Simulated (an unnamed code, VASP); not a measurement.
# NiTe2 (2H NiTe2 monolayer): VASP beside the unnamed code, part 2 of 2

One calculation is typed for both programs; each brings its own data sets. How far apart do they land? Of the first pair: The structure shown is the start of the unnamed-code relaxation below; VASP solves that cell, so the two are compared at the walk's first step.

VASP 6.6.1 and the unnamed code.

So far. Step 4 (Comparison): The forces differ by 0.2 meV/Å r.m.s., which is 0.3 % of the r.m.s. force of 0.068 eV/Å (both taken over all components). Where the cell holds vacuum, a pressure given here is an average over it and none of the material. Step 5 (unnamed code: relaxation, PBE): This is the run of step 2 again, met here at its other cell.

## 7. Side by side

What differs besides the data sets and the points named for the pairs above, as far as they apply: the data sets hold 50 valence electrons in the unnamed code (on its PAW soft_1 files) and 22 in VASP; the cutoff is 420 eV in the unnamed code and 600 eV in VASP; the unnamed code's pressure holds a Pulay correction, VASP's none. Total energies have different zeros and are not compared.

Both answers:

```csv
quantity,unnamed code,VASP,difference
pressure (GPa),0.02,0.01,+0.01
```

Where the cell holds vacuum, a pressure given here is an average over it and none of the material.

## 8. The unnamed code: relaxation, PBE

The two programs are compared at the cell with which this relaxation starts, whose forces are those of its first step.

The structure compared here is the start of the unnamed-code relaxation; VASP solves that cell, so the two are compared at the walk's first step.

input.yaml reads:

```yaml
crystal:
  lattice:
    - [3.33788, 0.0, 0.0]
    - [-1.66894, 2.890689, 0.0]
    - [0.0, 0.0, 16.39]
  atoms:
    - { symbol: Ni, position: [0.0, 0.0, 0.5] }
    - { symbol: Te, position: [0.33333333, 0.66666667, 0.6035198] }
    - { symbol: Te, position: [0.33333333, 0.66666667, 0.3964802] }
kpoints:
  mp_grid: { grid: [6, 6, 1] }
scf:
  occupations: { method: fermi_dirac, width: 0.05 }
  max_iter: 100
  lower_state_search: "off"
hamiltonian:
  xc: pbe
  pseudopotentials: { kind: paw, paw: { folder: soft_1 } }
relax:
  adjacent_minimum: "off"
  f_tol: 0.05
  max_steps: 40
  cell: { fix: [c, alpha, beta] }
```

The run is started by

```sh
dft run input.yaml --threads 4 --pin off --max-ram 10240MiB --backend cpu --events-out ev --progress --plain --runs-dir out
```

Numbers of over 12 decimals in the logs are rounded to 6 here.

The log of the run:

```text
[...]
Crystal: 3 atoms, lattice volume = 158.143 Å³
Basis set: ecut = 420 eV, 3115 PW (Γ), exchange–correlation on 48×48×240 points (8 copies of the dense FFT grid, shifted against one another)
Bands: 30, of which v1, the nominal top of the filled ones, is band 25 counted from 1 (24 counted from 0)
Symmetry: 12 space group operations
[...]
k-points: 7 of 36 (time reversal used)
[...]
P = ⅓ Tr σ = 0.0211 GPa (0.211 kbar)
--- Relaxed structure (7 steps of the walk, 6 accepted, 2 SCFs on fresh bases) ---
[...]
cell:  # Å, volume = 193.2798 Å³
    - [3.690102, 0, 0.0]
    - [-1.845051, 3.195722, 0.0]
    - [0.0, 0.0, 16.39]
  atoms:
    - { symbol: Ni, position: [3.700743442989875e-17, 3.2895496857430816e-17, 0.5] }
    - { symbol: Te, position: [0.333333, 0.666667, 0.590750] }
    - { symbol: Te, position: [0.333333, 0.666667, 0.409250] }
[key lines of the parts left out:]
SCF converged after 9 iterations
Free energy (F): -19799.998565 eV
Fermi energy:    1.832950 eV
```

Wall time 8.4 s (4 threads of Intel Xeon Platinum 8375C at 2.90GHz (Ice Lake), shared host); peak memory 0.53 GiB.

## 9. VASP: single point, PBE, start cell, pair 3

The same cell, functional, mesh and smearing now go to VASP, with its own data sets.

INCAR reads:

```
SYSTEM = NiTe2
PREC = Accurate
ENCUT = 520
EDIFF = 1E-06
NELM = 120
ISMEAR = -1
SIGMA = 0.05
LREAL = .FALSE.
ALGO = Normal
GGA = PE
NBANDS = 17
LASPH = .TRUE.
LORBIT = 11
LWAVE = .FALSE.
LCHARG = .FALSE.
ISIF = 2
GGA_COMPAT = .FALSE.
```

POSCAR reads:

```
NiTe2
1.0
    3.3378800000      0.0000000000      0.0000000000
   -1.6689400000      2.8906890000      0.0000000000
    0.0000000000      0.0000000000     16.3900000000
Ni Te
1 2
Direct
    0.0000000000      0.0000000000      0.5000000000
    0.3333333333      0.6666666667      0.6035198292
    0.3333333333      0.6666666667      0.3964801708
```

KPOINTS reads:

```
Automatic mesh
0
Gamma
6 6 1
0 0 0
```

Potentials, in the order of the species: Ni and Te (PBE family, release 64).

The run is started by

```sh
mpirun -np 1 vasp_std
```

The log of the run:

```text
[... set-up lines as in an earlier step ...]
 entering main loop
       N       E                     dE             d eps       ncg     rms          rms(c)
DAV:   1     0.131405135137E+03    0.13141E+03   -0.84445E+03   238   0.105E+03
DAV:   2    -0.232776333402E+01   -0.13373E+03   -0.12793E+03   301   0.218E+02
DAV:   3    -0.120436774759E+02   -0.97159E+01   -0.95852E+01   314   0.675E+01
DAV:   4    -0.123364212276E+02   -0.29274E+00   -0.29268E+00   338   0.111E+01
[...]
DAV:  20    -0.115767342826E+02   -0.10167E-04   -0.28610E-07   196   0.425E-03    0.280E-03
DAV:  21    -0.115767356211E+02   -0.13386E-05   -0.98663E-08   213   0.594E-03    0.105E-03
DAV:  22    -0.115767360954E+02   -0.47428E-06   -0.21818E-08   189   0.115E-03
   1 F= -.11576736E+02 E0= -.11568216E+02  d E =-.170395E-01
```

Hardware: 1 MPI rank of AMD EPYC 7R43 (Zen 3), shared host.

Parts of OUTCAR (step 9):

```text
  Total        3.1097473      3.1097476      1.5591561      0.0000000      0.0000000     -0.0000000
  in kB       31.5053739     31.5053766     15.7960729      0.0000000      0.0000000     -0.0000000
  external PRESSURE =      26.2689411 kB  Pullay stress =       0.0000000 kB

 POSITION                                       TOTAL-FORCE (eV/Angst)
 -----------------------------------------------------------------------------------
      0.00000      0.00000      8.19500        -0.000000      0.000000      0.000000
     -0.00000      1.92713      9.89169         0.000000      0.000000      0.460097
     -0.00000      1.92713      6.49831         0.000000      0.000000     -0.460097
 -----------------------------------------------------------------------------------
    total drift:                                0.000000      0.000003     -0.000000

  FREE ENERGIE OF THE ION-ELECTRON SYSTEM (eV)
  ---------------------------------------------------
  free  energy   TOTEN  =       -11.5767360954 eV

  energy  without entropy=      -11.5596965628  energy(sigma->0) =      -11.56821633

[... 3 further parts left out ...]
[key lines of the parts left out:]
E-fermi :   1.1633
```

## 10. Differences

What differs besides the data sets and the points named for the pairs above, as far as they apply: the data sets hold 50 valence electrons in the unnamed code (on its PAW soft_1 files) and 22 in VASP. Total energies have different zeros and are not compared.

Forces (eV/Å; atoms numbered as in POSCAR):

```
atom       unnamed x, y, z          VASP x, y, z
 Ni1   0.000, 0.000, 0.000   0.000, 0.000, 0.000
 Te2   0.000, 0.000, 0.451   0.000, 0.000, 0.460
 Te3  0.000, 0.000, -0.451  0.000, 0.000, -0.460
```

The forces differ by 4.1 meV/Å r.m.s., which is 1.9 % of the r.m.s. force of 0.217 eV/Å (both taken over all components). Where the cell holds vacuum, a pressure given here is an average over it and none of the material.

## 11. What came out

| Item | Value |
| --- | --- |
| r.m.s. force difference (single point, PBE, start cell, pair 1) | 0.23 meV/Å |
| difference in pressure (single point, PBE, cell relaxed in part, pair 2) | 0.0062 GPa |
| r.m.s. force difference (single point, PBE, start cell, pair 3) | 1.9 % of the r.m.s. force |

What this shows: The r.m.s. force difference is 1.9 % of the r.m.s. force (single point, PBE, start cell, pair 3), within the 3 % picked in this series as the mark of a large difference. The data sets hold unlike numbers of valence electrons (50 in the unnamed code and 22 in VASP), so part of the differences may come from the potentials. 1 further pair of this series is not shown here. Such differences can come from data sets, numerical settings and the points named under the comparisons, not from the functional's error against experiment.

[Lines on the potential files, build, host, timing and source positions are cut from VASP's logs without a mark.]

[Logs are printed without paths, hosts, clocks, repeated set-up lines and the standing remarks that a program may print on its own settings, such as how far it seeks lower states.]

[Hosts, paths, dates, database ids (printed as entryN), source tags and the programs' standing remarks are cut or masked in the printed files.]

[VASP runs that did not converge can be left out without a line of their own.]
